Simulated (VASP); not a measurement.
Level of theory: LDA (Ceperley-Alder, Perdew-Zunger), VASP's LDA PAW potentials (set 64) (plane waves; VASP).

VASP input:

KPOINTS:
```
Automatic mesh
0
Gamma
11 11 11
0 0 0
```

File POSCAR:
```
Cr
1
    2.8800000000     0.0000000000     0.0000000000
    0.0000000000     2.8800000000     0.0000000000
    0.0000000000     0.0000000000     2.8800000000
Cr
2
Direct
  0.0000000000   0.0000000000   0.0000000000
  0.5000000000   0.5000000000   0.5000000000
```

INCAR:
```
SYSTEM = Cr
PREC = Accurate
ENCUT = 520
EDIFF = 1E-6
NELM = 100
ALGO = Normal
LREAL = .FALSE.
LASPH = .TRUE.
ISMEAR = 1
SIGMA = 0.1
LMAXMIX = 4
ISPIN = 2
MAGMOM = 1.5 -1.5
LORBIT = 10
LWAVE = .FALSE.
LCHARG = .FALSE.
IBRION = 2
ISIF = 3
NSW = 60
EDIFFG = -0.01
```

POTCAR, in this order: Cr_pv (LDA.64 set). Program: vasp_std.

Energy and stress use the plane-wave basis of the starting cell.

### Question
Estimate the energy per atom (σ→0), cell moment, volume per atom, band gap (on the k-mesh).

### Answer

The energy per atom (σ→0) is -10.630 eV/atom and the cell moment is 0.00 μB. The band gap (on the k-mesh) comes out as none (metal, semimetal or under 0.01 eV) and the volume per atom is 10.85 Å³/atom.

### OSZICAR
```
...
   6 F= -.21259609E+02 E0= -.21259013E+02  d E =0.129217E-03  mag=    -0.0000
       N       E                     dE             d eps       ncg     rms          rms(c)
DAV:   1    -0.212622552999E+02   -0.26460E-02   -0.56477E-02  3696   0.365E+00    0.403E-01
DAV:   2    -0.212598352629E+02    0.24200E-02   -0.15668E-02  3776   0.145E+00    0.661E-02
DAV:   3    -0.212597832830E+02    0.51980E-04   -0.13842E-04  3648   0.154E-01    0.397E-02
DAV:   4    -0.212597584740E+02    0.24809E-04   -0.40050E-05  3744   0.764E-02    0.677E-03
DAV:   5    -0.212597579668E+02    0.50715E-06   -0.71795E-06  3824   0.334E-02
   7 F= -.21259758E+02 E0= -.21259153E+02  d E =-.196393E-04  mag=    -0.0000
```

The crystal is bcc Cr, started with antiferromagnetic moments of ±1.5 μB. This run relaxes it, and both site moments vanish, so the results are for a non-magnetic state. Symmetry was kept, so distortions that lower it aren't found.
